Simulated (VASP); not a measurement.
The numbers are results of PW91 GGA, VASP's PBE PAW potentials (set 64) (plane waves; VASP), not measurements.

A VASP calculation is set up with these files.

### POSCAR
```
MnO2
1.0
  4.4263379779   0.0000000000   0.0000000000
  0.0000000000   4.4263379779   0.0000000000
  0.0000000000   0.0000000000   2.8655085371
Mn O
2 4
direct
  1.0000000000   0.0000000000   0.0000000000
  0.5000000000   0.5000000000   0.5000000000
  0.3038714492   0.3038714492   1.0000000000
  0.8038714492   0.1961285508   0.5000000000
  0.1961285508   0.8038714492   0.5000000000
  0.6961285508   0.6961285508   0.0000000000
```

INCAR:
```
SYSTEM = MnO2
PREC = Accurate
ENCUT = 520
EDIFF = 1E-7
NELM = 100
ALGO = Normal
LREAL = .FALSE.
LASPH = .TRUE.
ISMEAR = 0
SIGMA = 0.05
GGA = 91
LMAXMIX = 4
ISPIN = 2
MAGMOM = 2.4 -2.4 -0.0 0.0 0.0 -0.0
LORBIT = 11
LWAVE = .FALSE.
LCHARG = .FALSE.
ICHARG = 11
```

KPOINTS:
```
k-points along high-symmetry lines
8
Line-mode
Reciprocal
  0.000000   0.000000   0.000000 ! GAMMA
  0.500000   0.500000   0.000000 ! Y

  0.500000   0.500000   0.000000 ! Y
  0.500000   0.500000   0.000000 ! C_0

  0.500000  -0.500000   0.000000 ! SIGMA_0
  0.000000   0.000000   0.000000 ! GAMMA

  0.000000   0.000000   0.000000 ! GAMMA
  0.000000   0.000000   0.500000 ! Z

  0.000000   0.000000   0.500000 ! Z
  0.500000  -0.500000   0.500000 ! A_0

  0.500000   0.500000   0.500000 ! E_0
  0.500000   0.500000   0.500000 ! T

  0.500000   0.500000   0.500000 ! T
  0.500000   0.500000   0.000000 ! Y

  0.000000   0.000000   0.000000 ! GAMMA
  0.500000   0.000000   0.000000 ! S

  0.500000   0.000000   0.000000 ! S
  0.500000   0.000000   0.500000 ! R

  0.500000   0.000000   0.500000 ! R
  0.000000   0.000000   0.500000 ! Z

  0.000000   0.000000   0.500000 ! Z
  0.500000   0.500000   0.500000 ! T
```

POTCAR, in this order: Mn_pv O (PBE.64 set). Program: vasp_std. Read from the step before: CHGCAR.

The run wrote:

### OSZICAR
```
       N       E                     dE             d eps       ncg     rms          rms(c)
DAV:   1     0.581008819635E+03    0.58101E+03   -0.29272E+04 10720   0.203E+03
DAV:   2     0.748259115626E+01   -0.57353E+03   -0.54803E+03 11774   0.567E+02
DAV:   3    -0.452186818924E+02   -0.52701E+02   -0.49962E+02 13054   0.167E+02
DAV:   4    -0.473676015429E+02   -0.21489E+01   -0.17539E+01 12046   0.302E+01
DAV:   5    -0.474186515985E+02   -0.51050E-01   -0.51012E-01 11864   0.462E+00
DAV:   6    -0.474198230998E+02   -0.11715E-02   -0.11715E-02 11314   0.718E-01
DAV:   7    -0.474198638993E+02   -0.40800E-04   -0.40799E-04 13002   0.132E-01
DAV:   8    -0.474198651497E+02   -0.12504E-05   -0.12504E-05 11494   0.223E-02
DAV:   9    -0.474198652037E+02   -0.54036E-07   -0.54056E-07  9572   0.446E-03
   1 F= -.47419865E+02 E0= -.47418659E+02  d E =-.241210E-02  mag=    -0.0000
```

**OUTCAR**
```



 magnetization (x)

# of ion       s       p       d       tot
------------------------------------------
    1        0.015   0.018   2.305   2.338
    2       -0.015  -0.018  -2.305  -2.338
    3       -0.001   0.011   0.000   0.010
    4        0.001  -0.011   0.000  -0.010
    5        0.001  -0.011   0.000  -0.010
    6       -0.001   0.011   0.000   0.010
--------------------------------------------------
tot          0.000   0.000   0.000   0.000
```
(Selected blocks of OUTCAR.)

OUTCAR:
```
 val. band max:        5.0486089007   @ k =   0.0714  -0.0714   0.5000

 cond. band min:       5.0934064890   @ k =   0.0000   0.0000   0.1429



 spin component 1

 k-point     1 :       0.0000    0.0000    0.0000
  band No.  band energies     occupation
      1     -45.2473      1.00000
      2     -45.1534      1.00000
      3     -45.0823      1.00000
      4     -42.5919      1.00000
      5     -42.5603      1.00000
      6     -42.5284      1.00000
      7     -14.6578      1.00000
      8     -12.8236      1.00000
      9     -12.5329      1.00000
     10     -12.4288      1.00000
     11      -2.5258      1.00000
     12      -1.6903      1.00000
     13      -1.0861      1.00000
     14      -0.4523      1.00000
     15       0.0234      1.00000
     16       1.1729      1.00000
     17       1.2407      1.00000
     18       1.7796      1.00000
     19       2.9418      1.00000
     20       3.0174      1.00000
     21       3.5300      1.00000
     22       3.6196      1.00000
     23       4.0007      1.00000
     24       4.0585      1.00000
     25       4.7091      1.00000
     26       4.8471      1.00000
     27       5.3855      0.00000
     28       6.2283      0.00000
     29       6.9725      0.00000
     30       8.2236      0.00000

 k-point     2 :       0.0714    0.0714    0.0000
  band No.  band energies     occupation
      1     -45.2473      1.00000
      2     -45.1534      1.00000
      3     -45.0823      1.00000
      4     -42.5918      1.00000
      5     -42.5603      1.00000
      6     -42.5284      1.00000
      7     -14.6198      1.00000
      8     -12.8619      1.00000
      9     -12.5427      1.00000
     10     -12.4393      1.00000
     11      -2.4689      1.00000
     12      -1.6273      1.00000
     13      -1.0227      1.00000
     14      -0.4552      1.00000
     15       0.0494      1.00000
     16       1.0280      1.00000
     17       1.2621      1.00000
...
```

The density is held fixed in this step, so its total energy and stress have no physical meaning.

The compound is MnO2 in the rutile structure, with the two Mn moments set antiparallel. It was relaxed first. At this level it is a metal: band 26 is filled at Γ, though 50 electrons fill only 25 bands per spin in an insulator. The "val. band max" and "cond. band min" in OUTCAR are therefore just the sampled levels next to the Fermi level, not the edges of a gap.
